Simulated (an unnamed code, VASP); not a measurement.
# Cross-check of Si27C28 (start site: C_i (4-fold void)) between VASP and the unnamed code, part 2 of 2

Aim: how closely do two programs agree when they are given the same cell, functional and k mesh? Of the first pair: The structure shown is the start of the unnamed-code relaxation below; VASP solves that cell, so the two are compared at the walk's first step.

VASP 6.6.1 and the unnamed code.

So far: The starting structure; the unnamed code: relaxation, r2SCAN.

**3. VASP: single point, r2SCAN, start cell, pair 1**

Level of this step: r2SCAN; plane waves and PAW (Si, C) (VASP).

The same cell, functional and mesh now go to VASP, with its own data sets.

Lines of VASP's logs that name or quote its potential files are left out.

Contents of INCAR:

```
SYSTEM = Si27C28
PREC = Accurate
ENCUT = 580
EDIFF = 1E-06
NELM = 120
ISMEAR = 0
SIGMA = 0.01
LREAL = Auto
ALGO = Normal
METAGGA = R2SCAN
LASPH = .TRUE.
NELECT = 222
NBANDS = 152
LORBIT = 11
LWAVE = .FALSE.
LCHARG = .FALSE.
ISIF = 2
ISYM = 0
GGA_COMPAT = .FALSE.
EFERMI = MIDGAP
LMIXTAU = .TRUE.
KPAR = 4
```

Contents of POSCAR:

```
Si27C28
1.0
    0.0000000000      6.5348422423      6.5348422423
    6.5348422423      0.0000000000      6.5348422423
    6.5348422423      6.5348422423      0.0000000000
Si C
27 28
Direct
    0.9986895629      0.0051572018      0.0014551996
    0.0008535019      0.9968433056      0.3392387173
    0.0025919524      0.0036801194      0.6665812025
    0.0034930453      0.3309866436      0.9949448665
    0.9977896176      0.3379914033      0.3283039468
    0.9939201287      0.3377625531      0.6669449450
    0.0034883780      0.6641620163      0.9950575701
    0.0003342850      0.6682298268      0.3375897104
    0.9957654678      0.6708850554      0.6632971140
    0.3354151361      0.0014343116      0.0030361865
    0.3316241494      0.9977851799      0.3306576379
    0.3320455827      0.0058277612      0.6618850677
    0.3357823217      0.3371313979      0.9938264003
    0.3348872733      0.3343956011      0.3371033941
    0.3383606548      0.3355627295      0.6640303376
    0.3332899891      0.6610066991      0.0005887671
    0.3395745326      0.6632784449      0.3333281691
    0.3366862456      0.6603999515      0.6694988705
    0.6610269751      0.0051585025      0.0001729192
    0.6667966629      0.9994211031      0.3281684424
    0.6618803239      0.0042388935      0.6639810632
    0.6647644792      0.3342815204      0.0056524700
    0.6694455410      0.3278613195      0.3376168725
    0.6699025528      0.3365573978      0.6605375218
    0.6719982422      0.6676391469      0.9946914556
    0.6701230631      0.6707859712      0.3302282473
    0.6640112093      0.6705556672      0.6702692028
    0.0890835583      0.0823239460      0.0835339217
    0.0815261456      0.0795365031      0.4230153380
    0.0825501183      0.0775296451      0.7521636817
    0.0796689470      0.4148505656      0.0824131601
    0.0877168077      0.4146598188      0.4195079848
    0.0778137377      0.4151172132      0.7529475567
    0.0885785729      0.7444800991      0.0829594625
    0.0854026737      0.7435155769      0.4199847369
    0.0866747014      0.7436180278      0.7505138331
    0.4194017083      0.0789856864      0.0880677725
    0.4214977803      0.0853318993      0.4112661638
    0.4130904619      0.0870233709      0.7539511770
    0.4227323932      0.4144530808      0.0792358072
    0.4204255280      0.4139725796      0.4118571498
    0.4145849891      0.4116291412      0.7548807327
    0.4200275077      0.7531083869      0.0829847883
    0.4132719505      0.7550526573      0.4190090439
    0.4223985672      0.7456339142      0.7476301369
    0.7500174937      0.0770803611      0.0864691111
    0.7551238143      0.0785039609      0.4186316821
    0.7503304316      0.0806473945      0.7560993543
    0.7527951430      0.4113224773      0.0815321136
    0.7490255034      0.4142948521      0.4135248258
    0.7497657661      0.4227961284      0.7457220571
    0.7531183336      0.7512670265      0.0854763557
    0.7487637526      0.7550555648      0.4182327436
    0.7453293162      0.7538084804      0.7537364052
    0.2465292872      0.9143223017      0.2563783390
```

Contents of KPOINTS:

```
Points of the shifted mesh
8
Reciprocal
 0.2500000000  0.2500000000  0.2500000000 1
 0.2500000000  0.2500000000  0.7500000000 1
 0.2500000000  0.7500000000  0.2500000000 1
 0.2500000000  0.7500000000  0.7500000000 1
 0.7500000000  0.2500000000  0.2500000000 1
 0.7500000000  0.2500000000  0.7500000000 1
 0.7500000000  0.7500000000  0.2500000000 1
 0.7500000000  0.7500000000  0.7500000000 1
```

Potentials, in the order of the species: Si and C (PBE family, release 64).

Command:

```sh
> mpirun -np 8 vasp_std
```

Numbers of over 12 decimals in the logs are rounded to 6 here.

The log of the run:

```text
[banner, memory and clock lines left out]
running    8 mpi-ranks, on    1 nodes
[...]
|                                                                             |
|           W    W    AA    RRRRR   N    N  II  N    N   GGGG   !!!           |
|           W    W   A  A   R    R  NN   N  II  NN   N  G    G  !!!           |
|           W    W  A    A  R    R  N N  N  II  N N  N  G       !!!           |
|           W WW W  AAAAAA  RRRRR   N  N N  II  N  N N  G  GGG   !            |
|           WW  WW  A    A  R   R   N   NN  II  N   NN  G    G                |
|           W    W  A    A  R    R  N    N  II  N    N   GGGG   !!!           |
|                                                                             |
|     For optimal performance we recommend to set                             |
|       NCORE = 2 up to number-of-cores-per-socket                            |
|     NCORE specifies how many cores store one orbital (NPAR=cpu/NCORE).      |
|     This setting can greatly improve the performance of VASP for DFT.       |
[...]
DAV:   5    -0.584411991612E+03   -0.41735E-01   -0.41687E-01  2960   0.147E+00BRMIX: very serious problems
 the old and the new charge density differ
 old charge density:   220.00000 new  222.00000
BRMIX: very serious problems
 the old and the new charge density differ
 old charge density:   220.00000 new  222.00000
BRMIX: very serious problems
 the old and the new charge density differ
 old charge density:   220.00000 new  222.00000
BRMIX: very serious problems
 the old and the new charge density differ
 old charge density:   220.00000 new  222.00000
    0.491E+01
DAV:   6    -0.518914816878E+03    0.65497E+02   -0.15704E+02  2792   0.251E+01    0.276E+01
DAV:   7    -0.496359728979E+03    0.22555E+02   -0.18184E+01  2912   0.113E+01    0.145E+01
DAV:   8    -0.498526244839E+03   -0.21665E+01   -0.82245E+00  2896   0.742E+00    0.672E+00
DAV:   9    -0.497661221793E+03    0.86502E+00   -0.17446E+00  2784   0.375E+00    0.271E+00
[...]
DAV:  19    -0.498823655008E+03   -0.12750E-04   -0.11088E-05  2640   0.110E-02    0.267E-03
DAV:  20    -0.498823657030E+03   -0.20222E-05   -0.18688E-06  1872   0.464E-03    0.110E-03
DAV:  21    -0.498823657308E+03   -0.27776E-06   -0.22745E-07  1416   0.147E-03
   1 F= -.49882366E+03 E0= -.49882269E+03  d E =-.192898E-02
```

OUTCAR, selected parts (step 3):

```text
  Total       38.5613313     35.7003064     42.6057198      1.7282912     -0.0419631     -4.1612644
  in kB      110.6948160    102.4819092    122.3047067      4.9612622     -0.1204600    -11.9453967
  external PRESSURE =     111.8271439 kB  Pullay stress =       0.0000000 kB

 POSITION                                       TOTAL-FORCE (eV/Angst)
 -----------------------------------------------------------------------------------
      0.04321      6.53579      6.55998        -1.038599      0.641986     -0.574709
      8.73109      2.22245      6.51979        -0.535318     -0.134956     -0.276704
      4.38005      4.37294      0.04099        -0.580750     -0.274248     -1.632425
      8.66475      6.52463      2.18577         0.461404      0.207028     -0.782602
      4.35413      8.66581      8.72912        -0.089848      1.685373     -0.508310
      6.56560     10.85349      8.70234        -0.864005      0.872851     -0.019048
     10.84274      6.52534      4.36299         1.010582      0.358440     -0.057510
      6.57287      2.20828      4.36896        -0.770915     -0.239597     -0.319481
      8.71867     10.84171     10.89130        -0.302632      0.851875     -0.477351
      0.02921      2.21173      2.20126        -0.616006      0.093992      0.001609
      8.68116      4.32791      8.68748         1.484605      0.537426      0.977278
      4.36340      6.49518      2.20795        -0.313181      0.847166     -0.499615
      8.69760      8.68878      4.39739         0.280235      1.607071     -1.611321
      4.38814      4.39135      4.37366        -1.441443     -1.081398     -0.480968
[...]
-----------------------------------------------------------------------------------
    total drift:                                0.024806     -0.001245      0.004128

  FREE ENERGIE OF THE ION-ELECTRON SYSTEM (eV)
  ---------------------------------------------------
  free  energy   TOTEN  =      -498.8236573082 eV

  energy  without entropy=     -498.8217283281  energy(sigma->0) =     -498.82269282

[... 1 further part left out ...]
```

The cell is charged against a uniform background.

The run ends at a pressure of 11.18 GPa, with forces up to 4.0 eV/Å.

**4. Differences**

Known differences besides the potentials themselves: VASP keeps PBE cores, the unnamed code makes them for the functional; fixed occupations in the unnamed code, narrow Gaussian smearing in VASP; the cutoff is 500 eV in the unnamed code and 580 eV in VASP (PREC = Accurate, projectors in real space). Total energies have different zeros and are not compared.

Forces on 10 of the 55 atoms, those with the largest forces and the largest differences (eV/Å; atoms numbered as in POSCAR):

| atom | unnamed code x, y, z | VASP x, y, z |
| --- | --- | --- |
| Si2 | -0.685, -0.039, 0.056 | -0.535, -0.135, -0.277 |
| Si13 | 0.375, 1.610, -1.593 | 0.280, 1.607, -1.611 |
| Si17 | 0.040, -0.687, -0.102 | -0.111, -0.487, -0.407 |
| C28 | 0.414, -2.273, -0.645 | 0.442, -2.336, -0.597 |
| C29 | 2.874, -0.809, 1.007 | 2.785, -0.807, 1.063 |
| C35 | 0.312, -0.073, -1.917 | 0.343, -0.122, -2.055 |
| C37 | 0.378, -1.561, 3.639 | 0.422, -1.492, 3.714 |
| C43 | -3.166, -0.099, -0.619 | -3.117, -0.030, -0.623 |
| C44 | -1.370, 3.051, -0.554 | -1.351, 3.112, -0.483 |
| C55 | -0.103, -0.323, -0.911 | -0.193, -0.456, -0.192 |

The forces differ by 81 meV/Å r.m.s., which is 8.5 % of the r.m.s. force of 0.951 eV/Å (both taken over all components). The cell carries a charge of -2 e against a uniform background, so its pressure also hangs on how the neutralising background is counted, and in a defect's cell a gap may be the spacing between its levels.

**5. The unnamed code: relaxation, r2SCAN**

This run makes the geometry at which the two programs are then compared.

The structure compared here is the end of the unnamed-code relaxation.

This is the run of step 2 again, met here at its other cell.

**6. VASP: single point, r2SCAN, relaxed atoms in a fixed cell, pair 2**

The same cell, functional and mesh now go to VASP, with its own data sets.

INCAR is that of step 3.

Contents of POSCAR:

```
Si27C28
1.0
    0.0000000000      6.5348422400      6.5348422400
    6.5348422400      0.0000000000      6.5348422400
    6.5348422400      6.5348422400      0.0000000000
Si C
27 28
Direct
    0.9893693259      0.9996262912      0.9994452560
    0.0011256772      0.9980105815      0.3393920834
    0.0033070768      0.9978974125      0.6694805022
    0.9905289629      0.3380318121      0.0028749881
    0.0007280116      0.3306929933      0.3374759632
    0.0024124439      0.3305722062      0.6690817882
    0.0055348652      0.6612128944      0.0026144510
    0.0011307895      0.6661692789      0.3357115297
    0.0036656481      0.6626372420      0.6687933419
    0.3891579976      0.9804152125      0.9869961512
    0.3339053375      0.9996424791      0.3326264392
    0.3363562762      0.9971446194      0.6698069736
    0.3373519886      0.3277700724      0.0024598776
    0.3344824194      0.3314278695      0.3362930955
    0.3359899809      0.3295528745      0.6705320541
    0.3367516956      0.6652912383      0.0012648982
    0.3341812554      0.6673169655      0.3328841429
    0.3362413408      0.6644543713      0.6679112836
    0.6771579727      0.9960671485      0.0015632001
    0.6679834727      0.9997031490      0.3368683902
    0.6720525143      0.9969112061      0.6678022443
    0.6659369698      0.3317511919      0.0034708986
    0.6667603091      0.3300037146      0.3383129601
    0.6695010599      0.3303023985      0.6691324284
    0.6757352157      0.6600816254      0.0013669523
    0.6685300015      0.6654311921      0.3348577001
    0.6698108997      0.6646804363      0.6684907887
    0.0148124227      0.1031627541      0.1007003488
    0.0821976075      0.0840791956      0.4245523743
    0.0862395132      0.0805436338      0.7524780077
    0.0859010436      0.4095255630      0.0867626622
    0.0842760175      0.4158375518      0.4189015633
    0.0860610291      0.4124828708      0.7539023177
    0.0861214837      0.7494780427      0.0849485438
    0.0832162741      0.7458896138      0.4213832358
    0.0868586894      0.7468441462      0.7522249961
    0.4373587132      0.0801518752      0.0836688729
    0.4173893207      0.0812895395      0.4200233848
    0.4248294950      0.0801336549      0.7478666551
    0.4164061048      0.4156704527      0.0857212124
    0.4166071311      0.4157380811      0.4203220749
    0.4195266673      0.4140268122      0.7523111071
    0.4328206349      0.7357267553      0.0831487713
    0.4180290126      0.7491914646      0.4173936288
    0.4198457774      0.7475107410      0.7516936336
    0.7459878998      0.0836732683      0.0862186802
    0.7476753890      0.0808635908      0.4262062842
    0.7544241653      0.0802465649      0.7526060501
    0.7458991617      0.4174834374      0.0879065539
    0.7508011986      0.4154999180      0.4194900280
    0.7521439610      0.4143715546      0.7529091111
    0.7563268370      0.7459813471      0.0852037392
    0.7513677800      0.7488434059      0.4187401694
    0.7547217298      0.7463866700      0.7520238427
    0.1782514337      0.0255092559      0.1235935693
```

KPOINTS is that of step 3.

Command:

```sh
> mpirun -np 8 vasp_std
```

The log of the run:

```text
[banner, memory and clock lines left out]
running    8 mpi-ranks, on    1 nodes
[...]
[... a notice as in an earlier step ...]

 [... a notice as in an earlier step ...]

 LDA part: xc-table for (None), standard interpolation
 POSCAR, INCAR and KPOINTS ok, starting setup
[...]
entering main loop
       N       E                     dE             d eps       ncg     rms          rms(c)
DAV:   1     0.645654628357E+03    0.64565E+03   -0.11289E+05  2432   0.150E+03
DAV:   2    -0.509201318220E+03   -0.11549E+04   -0.10871E+04  2976   0.254E+02
DAV:   3    -0.589795794867E+03   -0.80594E+02   -0.79628E+02  2984   0.622E+01
DAV:   4    -0.591570043740E+03   -0.17742E+01   -0.17672E+01  2968   0.997E+00
DAV:   5    -0.591612999110E+03   -0.42955E-01   -0.42908E-01  2952   0.148E+00BRMIX: very serious problems
 the old and the new charge density differ
 old charge density:   220.00000 new  222.00000
BRMIX: very serious problems
 the old and the new charge density differ
 old charge density:   220.00000 new  222.00000
BRMIX: very serious problems
 the old and the new charge density differ
 old charge density:   220.00000 new  222.00000
BRMIX: very serious problems
 the old and the new charge density differ
 old charge density:   220.00000 new  222.00000
    0.496E+01
DAV:   6    -0.524362966206E+03    0.67250E+02   -0.18257E+02  2784   0.256E+01    0.283E+01
DAV:   7    -0.500224142575E+03    0.24139E+02   -0.16080E+01  2880   0.105E+01    0.135E+01
DAV:   8    -0.503857955113E+03   -0.36338E+01   -0.14312E+01  2896   0.740E+00    0.674E+00
DAV:   9    -0.502175110832E+03    0.16828E+01   -0.15017E+00  2872   0.369E+00    0.214E+00
[...]
DAV:  19    -0.504056132915E+03   -0.11254E-05   -0.21790E-06  1920   0.548E-03    0.282E-03
DAV:  20    -0.504056134109E+03   -0.11939E-05   -0.90118E-07  1480   0.300E-03    0.804E-04
DAV:  21    -0.504056134297E+03   -0.18798E-06   -0.23645E-07  1456   0.182E-03
   1 F= -.50405613E+03 E0= -.50405613E+03  d E =-.483984E-64
```

From OUTCAR (step 6):

```text
  Total       38.5742135     39.2924625     38.8590412     -6.8531569      9.0130778     -9.8754048
  in kB      110.7317959    112.7936139    111.5494272    -19.6727892     25.8730952    -28.3485055
  external PRESSURE =     111.6916123 kB  Pullay stress =       0.0000000 kB

 POSITION                                       TOTAL-FORCE (eV/Angst)
 -----------------------------------------------------------------------------------
     13.06362     12.99659     12.99777         0.018010      0.001535      0.007466
      8.73972      2.22523      6.52920        -0.003599      0.007314     -0.005058
     10.89605      4.39656      6.54271        -0.000217     -0.001289     -0.000696
      2.22777      6.49174      8.68194        -0.001697     -0.005248     -0.003538
      4.36638      2.21011      2.16578        -0.000955     -0.003661     -0.000492
      6.53258      4.38811      2.17600         0.004533     -0.004163      0.001843
      4.33801      0.05325      4.35709        -0.001264     -0.005468     -0.001013
      6.54713      2.20121      4.36070         0.004430      0.003201     -0.002955
      8.70069      4.39441      4.35418        -0.002905      0.000089     -0.001728
     12.85672      8.99295      8.94994         0.029763     -0.036275     -0.033115
      8.70617      4.35568      8.71452        -0.001695      0.001040     -0.000190
     10.89327      6.57512      8.71422        -0.001452      0.005681      0.002996
      2.15800      2.22062      4.34647         0.004252     -0.000251      0.002093
      4.36345      4.38341      4.35162         0.002929      0.000774      0.003576
[...]
-----------------------------------------------------------------------------------
    total drift:                                0.001613      0.001515      0.010855

  FREE ENERGIE OF THE ION-ELECTRON SYSTEM (eV)
  ---------------------------------------------------
  free  energy   TOTEN  =      -504.0561342967 eV

  energy  without entropy=     -504.0561342967  energy(sigma->0) =     -504.05613430

[... 1 further part left out ...]
```

The run ends at a pressure of 11.17 GPa, with forces up to 0.15 eV/Å.

**7. Comparison**

Compared:

```csv
quantity,unnamed code,VASP,difference
gap on the k mesh (eV),0.239,0.238,+0.001
```

The largest component of a force difference here is 109 meV/Å. A gap on the mesh is an upper bound, since the band edges may lie between its points. The cell carries a charge of -2 e against a uniform background, so its pressure also hangs on how the neutralising background is counted, and in a defect's cell a gap may be the spacing between its levels.

**8. Outcome**

- r.m.s. force difference (single point, r2SCAN, start cell, pair 1): 8.5 % of the r.m.s. force
- r.m.s. force difference (single point, r2SCAN, relaxed atoms in a fixed cell, pair 2): 15 meV/Å

In words: The r.m.s. force difference is 8.5 % of the r.m.s. force (single point, r2SCAN, start cell, pair 1), beyond the 3 % picked in this series as the mark of a large difference. What causes the difference of the single point, r2SCAN, start cell, pair 1 pair stays open here. What causes the difference of the single point, r2SCAN, relaxed atoms in a fixed cell, pair 2 pair stays open here. How closely two codes agree says nothing of how well the functional describes the real material.

[Lines on the potential files, build, host, timing and source positions are cut from VASP's logs without a mark.]

[Logs are printed without paths, hosts, clocks, repeated set-up lines and the standing remarks that a program may print on its own settings, such as how far it seeks lower states.]

[Hosts, paths, dates, database ids (printed as entryN), source tags and the programs' standing remarks are cut or masked in the printed files.]

[VASP runs that did not converge can be left out without a line of their own.]
